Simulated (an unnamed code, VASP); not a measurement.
**TlSnH3 (perovskite type (invented)): VASP beside the unnamed code**

Aim: how closely do two programs agree when they are given the same cell, functional and k mesh? The cell is generated by rule, not measured, and may not be a known phase. The cell is taken from a series of runs on this material, whose earlier steps may have relaxed, scaled, displaced or heated it; both programs get it as it stands.

Program: the unnamed code. Level of theory: plane waves, with VASP 6.6.1 beside it; PBEsol. Results are calculated unless marked as measured.

**1. The starting structure**

It takes space group Pm-3m (No. 221, cubic). The conventional cell has a = 4.700 Å, b = 4.700 Å, c = 4.700 Å, α = 90.00°, β = 90.00°, γ = 90.00°. Nearest to Tl lie 12 H at 3.32 Å. Sn has 6 H at 2.35 Å nearest. Nearest to H lie 2 Sn at 2.35 Å. Farther neighbours are not listed.

Structure file:

```xyz
5
Lattice="4.7000 0.0000 0.0000 0.0000 4.7000 0.0000 0.0000 0.0000 4.7000" Properties=species:S:1:pos:R:3 pbc="T T T"
Tl    0.0000    0.0000    0.0000
Sn    2.3500    2.3500    2.3500
H     2.3500    2.3500    0.0000
H     2.3500    0.0000    2.3500
H     0.0000    2.3500    2.3500
```

**2. VASP: relaxation of cell and atoms, PBEsol**

The relaxed volume is the usual yardstick between codes: in a stiff, nearly cubic crystal its relative difference is about their pressure difference at one cell divided by the bulk modulus.

Lines of VASP's logs that name or quote its potential files are left out.

Input file INCAR:

```
  ALGO = Normal
  EDIFF = 1E-6
  EDIFFG = -0.005
  ENCUT = 600
  GGA = PS
  IBRION = 2
  ISIF = 3
  ISMEAR = 0
  LASPH = True
  LCHARG = False
  LREAL = False
  LWAVE = False
  NELM = 80
  NSW = 100
  PREC = Accurate
  SIGMA = 0.1
```

Input file POSCAR:

```
TlSnH3
1.0
    4.7000000000      0.0000000000      0.0000000000
    0.0000000000      4.7000000000      0.0000000000
    0.0000000000      0.0000000000      4.7000000000
Tl Sn H
1 1 3
Direct
    0.0000000000      0.0000000000      0.0000000000
    0.5000000000      0.5000000000      0.5000000000
    0.5000000000      0.5000000000      0.0000000000
    0.5000000000      0.0000000000      0.5000000000
    0.0000000000      0.5000000000      0.5000000000
```

Input file KPOINTS:

```
k-points
0
Gamma
  8 8 8
```

The projector-augmented-wave data sets are Tl_d, Sn_d and H (PBE family, release 64).

Run with:

```sh
$ mpirun -np 1 vasp_std > vasp.out
```

Numbers of over 12 decimals in the logs are rounded to 6 here.

What it wrote:

```text
[banner, memory and clock lines left out]
POSCAR found type information on POSCAR TlSnH
 POSCAR found :  3 types and       5 ions
|                                                                             |
|                                                                             |
|     You enforced a specific xc type in the INCAR file but a different       |
|     [... a line on the potential file left out ...]
|     I HOPE YOU KNOW WHAT YOU ARE DOING!                                     |
|                                                                             |

 LDA part: xc-table for (Slater+PW92), standard interpolation
 POSCAR, INCAR and KPOINTS ok, starting setup
 FFT: planning ... GRIDC
 FFT: planning ... GRID_SOFT
 FFT: planning ... GRID
 WAVECAR not read
 entering main loop
N       E                     dE             d eps       ncg     rms          rms(c)
DAV:   1     0.210758287323E+03    0.21076E+03   -0.15814E+04  1330   0.185E+03
DAV:   2     0.320825661535E+01   -0.20755E+03   -0.20167E+03  1336   0.426E+02
DAV:   3    -0.142690730944E+02   -0.17477E+02   -0.16909E+02  1568   0.117E+02
DAV:   4    -0.149060255093E+02   -0.63695E+00   -0.63407E+00  1444   0.206E+01
DAV:   5    -0.149236686414E+02   -0.17643E-01   -0.17639E-01  1896   0.372E+00    0.389E+00
DAV:   6    -0.142453237156E+02    0.67834E+00   -0.73263E-01  1538   0.518E+00    0.174E+00
DAV:   7    -0.141177282339E+02    0.12760E+00   -0.62639E-01  1430   0.336E+00    0.721E-01
DAV:   8    -0.141229552494E+02   -0.52270E-02   -0.76618E-02  1384   0.194E+00    0.232E-01
DAV:   9    -0.141213333696E+02    0.16219E-02   -0.10592E-02  1494   0.734E-01    0.105E-01
DAV:  10    -0.141213362239E+02   -0.28542E-05   -0.18801E-03  1476   0.247E-01    0.584E-02
DAV:  11    -0.141212916115E+02    0.44612E-04   -0.39105E-04  1535   0.138E-01    0.131E-02
DAV:  12    -0.141212903680E+02    0.12434E-05   -0.42974E-05  1377   0.490E-02    0.496E-03
DAV:  13    -0.141212916671E+02   -0.12991E-05   -0.47464E-06  1237   0.139E-02    0.222E-03
DAV:  14    -0.141212916770E+02   -0.98858E-08   -0.86719E-07   783   0.734E-03
   1 F= -.14121292E+02 E0= -.14118395E+02  d E =-.141213E+02
[...]
2 F= -.14552416E+02 E0= -.14549022E+02  d E =-.431125E+00
[...]
3 F= -.14885974E+02 E0= -.14882045E+02  d E =-.764683E+00
[...]
4 F= -.14232035E+02 E0= -.14227877E+02  d E =-.110743E+00
[...]
5 F= -.14926945E+02 E0= -.14921995E+02  d E =-.805653E+00
       N       E                     dE             d eps       ncg     rms          rms(c)
DAV:   1    -0.151777074422E+02   -0.25076E+00   -0.50731E+00  1429   0.292E+01    0.272E+00
DAV:   2    -0.149708347996E+02    0.20687E+00   -0.43845E-01  1429   0.877E+00    0.105E+00
DAV:   3    -0.149348499024E+02    0.35985E-01   -0.12971E-01  1456   0.457E+00    0.517E-01
DAV:   4    -0.149332037153E+02    0.16462E-02   -0.86802E-03  1339   0.775E-01    0.577E-02
DAV:   5    -0.149330716332E+02    0.13208E-03   -0.95591E-04  1439   0.335E-01    0.459E-02
DAV:   6    -0.149330766731E+02   -0.50400E-05   -0.97479E-05  1524   0.716E-02    0.997E-03
DAV:   7    -0.149330740578E+02    0.26153E-05   -0.93765E-06  1502   0.251E-02    0.458E-03
DAV:   8    -0.149330735297E+02    0.52817E-06   -0.18707E-06   997   0.904E-03
   6 F= -.14933074E+02 E0= -.14928481E+02  d E =-.811782E+00
[... lines that VASP prints between these steps are left out, but for these:]
 ZBRENT: increasing intervall
 ZBRENT: bracketing found
 ZBRENT: interpolating
 ZBRENT: interpolating
 reached required accuracy - stopping structural energy minimisation
```

OUTCAR, selected parts (step 2):

```text
 ion  position               nearest neighbor table
   1  0.000  0.000  0.000-
   2  0.500  0.500  0.500-
   3  0.500  0.500  0.000-
   4  0.500  0.000  0.500-
   5  0.000  0.500  0.500-

----------------------------------------------------------------------------------------

  volume of cell :     103.8230

  direct lattice vectors                    reciprocal lattice vectors
     4.700000000  0.000000000  0.000000000     0.212765957  0.000000000  0.000000000
     0.000000000  4.700000000  0.000000000     0.000000000  0.212765957  0.000000000
     0.000000000  0.000000000  4.700000000     0.000000000  0.000000000  0.212765957

 Following reciprocal coordinates:
            Coordinates               Weight
  0.000000  0.000000  0.000000      1.000000
  0.125000  0.000000  0.000000      6.000000
  0.250000  0.000000  0.000000      6.000000
  0.375000  0.000000  0.000000      6.000000
  0.500000  0.000000  0.000000      3.000000
  0.125000  0.125000  0.000000     12.000000
  0.250000  0.125000  0.000000     24.000000
  0.375000  0.125000  0.000000     24.000000
  0.500000  0.125000  0.000000     12.000000
  0.250000  0.250000  0.000000     12.000000
  0.375000  0.250000  0.000000     24.000000
  0.500000  0.250000  0.000000     12.000000
  0.375000  0.375000  0.000000     12.000000
  0.500000  0.375000  0.000000     12.000000
  0.500000  0.500000  0.000000      3.000000
  0.125000  0.125000  0.125000      8.000000
  0.250000  0.125000  0.125000     24.000000
  0.375000  0.125000  0.125000     24.000000
  0.500000  0.125000  0.125000     12.000000
  0.250000  0.250000  0.125000     24.000000
  0.375000  0.250000  0.125000     48.000000
  0.500000  0.250000  0.125000     24.000000
  0.375000  0.375000  0.125000     24.000000
  0.500000  0.375000  0.125000     24.000000
 [... further k-points ...]
[...]
13       0.0965      2.00000
     14       0.5020      2.00000
     15       5.6548      1.24550
     16       7.0358      0.00000
     17       7.8246      0.00000
     18       8.2833      0.00000
     19       9.3679      0.00000

 k-point    15 :       0.5000    0.5000    0.0000
  band No.  band energies     occupation
      1     -15.8831      2.00000
      2     -15.8431      2.00000
      3     -15.8408      2.00000
      4     -15.8356      2.00000
      5     -15.8356      2.00000
      6      -6.3443      2.00000
      7      -6.2012      2.00000
      8      -6.1806      2.00000
      9      -6.1806      2.00000
     10      -6.0886      2.00000
     11      -2.3098      2.00000
     12      -0.5773      2.00000
     13      -0.5773      2.00000
     14      -0.4584      2.00000
     15       5.8962      0.00193
     16       7.1253      0.00000
     17       7.8382      0.00000
     18       7.8382      0.00000
     19       9.6764      0.00000

 k-point    16 :       0.1250    0.1250    0.1250
  band No.  band energies     occupation
      1     -15.8950      2.00000
      2     -15.8950      2.00000
      3     -15.8319      2.00000
      4     -15.8319      2.00000
      5     -15.8318      2.00000
      6      -6.2404      2.00000
      7      -6.2404      2.00000
      8      -6.1725      2.00000
      9      -6.1599      2.00000
     10      -6.1599      2.00000
     11      -5.1268      2.00000
     12       0.5266      2.00000
     13       2.0498      2.00000
     14       2.0498      2.00000
     15       5.9529      0.00010
     16       6.4395      0.00000
     17       6.4395      0.00000
     18       8.5701      0.00000
     19      10.5747      0.00000

 k-point    17 :       0.2500    0.1250    0.1250
  band No.  band energies     occupation
      1     -15.8947      2.00000
      2     -15.8804      2.00000
      3     -15.8339      2.00000
      4     -15.8338      2.00000
      5     -15.8316      2.00000
      6      -6.2350      2.00000
      7      -6.2064      2.00000
      8      -6.1967      2.00000
      9      -6.1787      2.00000
     10      -6.1593      2.00000
     11      -4.7275      2.00000
     12      -0.2916      2.00000
     13       1.6121      2.00000
     14       2.2152      2.00000
     15       5.6262      1.52678
     16       6.6568      0.00000
     17       7.6936      0.00000
     18       8.4178      0.00000
     19       9.4607      0.00000

 [... further k-points ...]

------------------------ aborting loop because EDIFF is reached ----------------------------------------

  FORCE on cell =-STRESS in cart. coord.  units (eV):
  Direction    XX          YY          ZZ          XY          YZ          ZX
  --------------------------------------------------------------------------------------
  augment   278.38514   278.38514   278.38514     0.00000    -0.00000    -0.00000
  -------------------------------------------------------------------------------------
  Total        0.0167427      0.0167427      0.0167427      0.0000000     -0.0000000     -0.0000000
  in kB        0.3670168      0.3670168      0.3670168      0.0000000     -0.0000000     -0.0000000
  external PRESSURE =       0.3670168 kB  Pullay stress =       0.0000000 kB

 VOLUME and BASIS-vectors are now :
 -----------------------------------------------------------------------------
  energy-cutoff  :      600.00
  volume of cell :       73.09
      direct lattice vectors                 reciprocal lattice vectors
     4.181030249 -0.000000000 -0.000000000     0.239175500 -0.000000000 -0.000000000
     0.000000000  4.181030249 -0.000000000     0.000000000  0.239175500 -0.000000000
     0.000000000  0.000000000  4.181030249     0.000000000  0.000000000  0.239175500

 POSITION                                       TOTAL-FORCE (eV/Angst)
 -----------------------------------------------------------------------------------
      0.00000      0.00000      0.00000        -0.000000      0.000000      0.000000
      2.09052      2.09052      2.09052         0.000000     -0.000000      0.000000
      2.09052      2.09052     -0.00000        -0.000000      0.000000      0.000000
      2.09052     -0.00000      2.09052        -0.000000      0.000000      0.000000
      0.00000      2.09052      2.09052        -0.000000      0.000000      0.000000
 -----------------------------------------------------------------------------------
    total drift:                               -0.000000      0.000000     -0.000000

  FREE ENERGIE OF THE ION-ELECTRON SYSTEM (eV)
  ---------------------------------------------------
  free  energy   TOTEN  =       -14.9330735297 eV

  energy  without entropy=      -14.9238888684  energy(sigma->0) =      -14.92848120

 reached required accuracy - stopping structural energy minimisation

[... 7 further parts left out ...]
```

(Part 1 of 2 ends here.)

[Lines on the potential files, build, host, timing and source positions are cut from VASP's logs without a mark.]

[Logs are printed without paths, hosts, clocks, repeated set-up lines and the standing remarks that a program may print on its own settings, such as how far it seeks lower states.]

[Hosts, paths, dates, database ids (printed as entryN), source tags and the programs' standing remarks are cut or masked in the printed files.]

[VASP runs that did not converge can be left out without a line of their own.]
